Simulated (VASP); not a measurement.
Runs of VASP 6.6.1 on Na2Ta3. Symmetry: P-3m1, No. 164, trigonal system. The conventional cell has a = 3.911 Å, b = 3.911 Å, c = 5.956 Å, α = 90.00°, β = 90.00°, γ = 120.00°. Na (site symmetry 3m) is surrounded by 7 Ta at 2.36 to 2.67 Å. Ta (site symmetry 3m) has 4 Na at 2.36 to 2.44 Å as nearest neighbours. Ta (site symmetry -3m) has 6 Na at 2.67 Å as nearest neighbours. The cell was built by a generator and needn't be a form met in nature.

| task | level | potentials or basis | cell | cutoff (eV) | smearing | optimiser | gap on the mesh (eV) | pressure (GPa) | relaxed volume (Å³/atom) | largest force (eV/Å) |
| --- | --- | --- | --- | --- | --- | --- | --- | --- | --- | --- |
| density of states | PW91+D3(BJ) | VASP PAW PBE potentials, release 64 (Na_pv, Ta_pv) | as given | 520 | gaussian 0.01 eV | - | none | 36.0 | - | 3.50 |
| relaxation of cell and atoms | RPBE | VASP PAW PBE potentials, release 64 (Na_pv, Ta_pv) | relaxed | 600 | methfessel-paxton 0.1 eV | - | none | 0.0 | (a) | - |
| relaxation of cell and atoms | PBE | VASP PAW PBE potentials, release 64 (Na_pv, Ta_pv) | relaxed | 600 | methfessel-paxton 0.1 eV | - | none | 0.0 | 20.68 | - |
| single point | PBE | VASP PAW PBE potentials, release 64 (Na_pv, Ta_pv) | as given | 520 | fermi-dirac 0.05 eV | - | none | 39.6 | - | 3.52 |
| relaxation of cell and atoms | PBE+D2 | VASP PAW PBE potentials, release 54 (Na, Ta) | relaxed from: volume scaled by 1.15 | 580 | fermi-dirac 0.02 eV | BFGSLineSearch | none | 0.0 | 20.59 | - |

Alike in all rows: no spin polarisation; k mesh 8 × 8 × 5.

Question: Fill in the values left out.

Answer: (a) 21.33.

Caveats: the pressure on the cell as given is tens of GPa (some runs); the PAW data sets were made with another functional, which shifts forces and pressure a little (some runs); pairwise dispersion overbinds metals, which lowers pressure and volume (some runs); the volume moved by over 15 % at a fixed basis, so the end points are rough (some runs); forces of over 1 eV/Å show positions far from the minimum, so gaps and moduli don't describe the material at rest (some runs); atom-pairwise D2, TS and ULG terms overbind metals (some runs).

A k mesh can miss the band edges, and the runs leave out spin-orbit coupling on Ta.

A gap of «none» marks a metal or a gap under the smearing width.

The runs don't all hold the same shells in valence.

Cost: 5 timed runs behind this (inputs of 5 atoms) needed 89 s to 24 min of wall time each (median 15 min), on one MPI rank of Intel Xeon Platinum 8259CL (Skylake/Cascade Lake). For example: PBE single point, 89 s; PBE cell relaxation, 15 min; PBE+D2 cell relaxation, 17 min; RPBE cell relaxation, 24 min. Launch command of the longest: `mpirun -np 1 vasp_std > vasp.out`. The times give a sense of scale, and aren't a controlled comparison. The hosts were shared with other jobs, which can slow a run.
